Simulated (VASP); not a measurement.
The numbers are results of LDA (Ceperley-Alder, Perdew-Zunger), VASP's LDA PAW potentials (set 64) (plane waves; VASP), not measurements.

VASP ran on this input.

### INCAR
```
# general
SYSTEM               =  InP
PREC                 =  Accurate
ENCUT                =  500
LREAL                =  .FALSE.   # projection in real space or not
LASPH                =  .TRUE.   # aspherical one-centre terms

# electronic loop
EDIFF                =  1E-6
NELM                 =  100   # most electronic steps
ALGO                 =  Normal
LMAXMIX              =  4

# smearing
ISMEAR               =  0
SIGMA                =  0.05   # width (eV)

# ions
IBRION               =  2
NSW                  =  30
ISIF                 =  3   # ions, shape and volume
EDIFFG               =  -0.01

# output
LWAVE                =  .FALSE.
LCHARG               =  .FALSE.

# other
LATTICE_CONSTRAINTS  =  .FALSE. .FALSE. .TRUE.
```

**KPOINTS**
```
kpoints
0
gamma
6 6 4
```

### POSCAR
```
InP
1
    4.0433135913     0.0000000000     0.0000000000
    0.0000000000     4.1258301952     0.0000000000
    0.0000000000     0.0000000000     5.8553511239
In P
2 2
Direct
  0.0000000000   0.0000000000   0.0000000000
  0.5000000000   0.5000000000   0.5000000000
  0.5000000000   0.0000000000   0.2500000000
  0.0000000000   0.5000000000   0.7500000000
```

POTCAR, in this order: In_d P (LDA.64 set). Program: vasp_std.

What VASP printed:

### OSZICAR
```
       N       E                     dE             d eps       ncg     rms          rms(c)
DAV:   1     0.291865374818E+03    0.29187E+03   -0.16456E+04  2112   0.182E+03
DAV:   2     0.103852350166E+02   -0.28148E+03   -0.27661E+03  2136   0.420E+02
DAV:   3    -0.189940609278E+02   -0.29379E+02   -0.28916E+02  2630   0.152E+02
DAV:   4    -0.201651435573E+02   -0.11711E+01   -0.11688E+01  2536   0.320E+01
DAV:   5    -0.202288167100E+02   -0.63673E-01   -0.63661E-01  3288   0.657E+00    0.873E+00
DAV:   6    -0.194153536254E+02    0.81346E+00   -0.17657E+00  2874   0.190E+01    0.500E+00
DAV:   7    -0.193357817017E+02    0.79572E-01   -0.64856E-01  3270   0.525E+00    0.162E+00
DAV:   8    -0.193236540753E+02    0.12128E-01   -0.84247E-02  3216   0.352E+00    0.711E-01
DAV:   9    -0.193227650614E+02    0.88901E-03   -0.14670E-02  2916   0.197E+00    0.243E-01
DAV:  10    -0.193223452682E+02    0.41979E-03   -0.17116E-03  3292   0.614E-01    0.112E-01
DAV:  11    -0.193223550688E+02   -0.98005E-05   -0.39678E-04  3290   0.182E-01    0.122E-01
DAV:  12    -0.193223516736E+02    0.33952E-05   -0.61998E-05  2762   0.569E-02    0.271E-02
DAV:  13    -0.193223510573E+02    0.61622E-06   -0.43641E-06  2076   0.195E-02
   1 F= -.19322351E+02 E0= -.19322351E+02  d E =-.193224E+02
       N       E                     dE             d eps       ncg     rms          rms(c)
DAV:   1    -0.193308625300E+02   -0.85109E-02   -0.11240E+00  3288   0.922E+00    0.614E-01
DAV:   2    -0.193276809362E+02    0.31816E-02   -0.29069E-02  3012   0.245E+00    0.206E-01
DAV:   3    -0.193267415835E+02    0.93935E-03   -0.26869E-03  3088   0.827E-01    0.110E-01
DAV:   4    -0.193266392716E+02    0.10231E-03   -0.30671E-04  3052   0.178E-01    0.553E-02
DAV:   5    -0.193266197287E+02    0.19543E-04   -0.30565E-05  3298   0.950E-02    0.178E-02
DAV:   6    -0.193266200166E+02   -0.28787E-06   -0.71610E-06  2296   0.256E-02
   2 F= -.19326620E+02 E0= -.19326620E+02  d E =-.426896E-02
       N       E                     dE             d eps       ncg     rms          rms(c)
DAV:   1    -0.193268636176E+02   -0.24389E-03   -0.36116E-02  3288   0.162E+00    0.112E-01
DAV:   2    -0.193267580269E+02    0.10559E-03   -0.94893E-04  3084   0.443E-01    0.374E-02
DAV:   3    -0.193267274506E+02    0.30576E-04   -0.85972E-05  3052   0.147E-01    0.203E-02
DAV:   4    -0.193267240382E+02    0.34123E-05   -0.10703E-05  2896   0.330E-02    0.100E-02
DAV:   5    -0.193267233473E+02    0.69092E-06   -0.63299E-07  1248   0.180E-02
   3 F= -.19326723E+02 E0= -.19326723E+02  d E =-.437229E-02
```

### OUTCAR
```
------------------------ aborting loop because EDIFF is reached ----------------------------------------
  FORCE on cell =-STRESS in cart. coord.  units (eV):
  Direction    XX          YY          ZZ          XY          YZ          ZX
  --------------------------------------------------------------------------------------
  Total        1.1364088     -0.0185255     -0.0078443      0.0000000      0.0000000      0.0000000
  in kB       18.5572052     -0.3025149     -0.1280955      0.0000000      0.0000000      0.0000000
  external PRESSURE =       6.0421983 kB  Pullay stress =       0.0000000 kB
  volume of cell :       98.11
      direct lattice vectors                 reciprocal lattice vectors
     4.043313591  0.000000000  0.000000000     0.247321900  0.000000000  0.000000000
     0.000000000  4.125830195  0.000000000     0.000000000  0.242375462  0.000000000
     0.000000000  0.000000000  5.881442162     0.000000000  0.000000000  0.170026326
  FREE ENERGIE OF THE ION-ELECTRON SYSTEM (eV)
  ---------------------------------------------------
  free  energy   TOTEN  =       -19.3267233473 eV

  energy  without entropy=      -19.3267233473  energy(sigma->0) =      -19.32672335

 reached required accuracy - stopping structural energy minimisation
```
(Selected blocks of OUTCAR.)

**CONTCAR**
```
InP
   1.00000000000000
     4.0433135912999996    0.0000000000000000    0.0000000000000000
     0.0000000000000000    4.1258301951999998    0.0000000000000000
     0.0000000000000000    0.0000000000000000    5.8814421622456816
  In              P
     2     2
Direct
     0.0000000000000000    0.0000000000000000    0.9982519754634980
     0.5000000000000000    0.5000000000000000    0.4982519754634979
     0.5000000000000000    0.0000000000000000    0.2517480245365021
     0.0000000000000000    0.5000000000000000    0.7517480245365020
```

The compound is InP in the zinc blende structure. This cell is a film held at an in-plane strain of -2 % and +0 %. Symmetry was kept, so distortions that lower it aren't found.
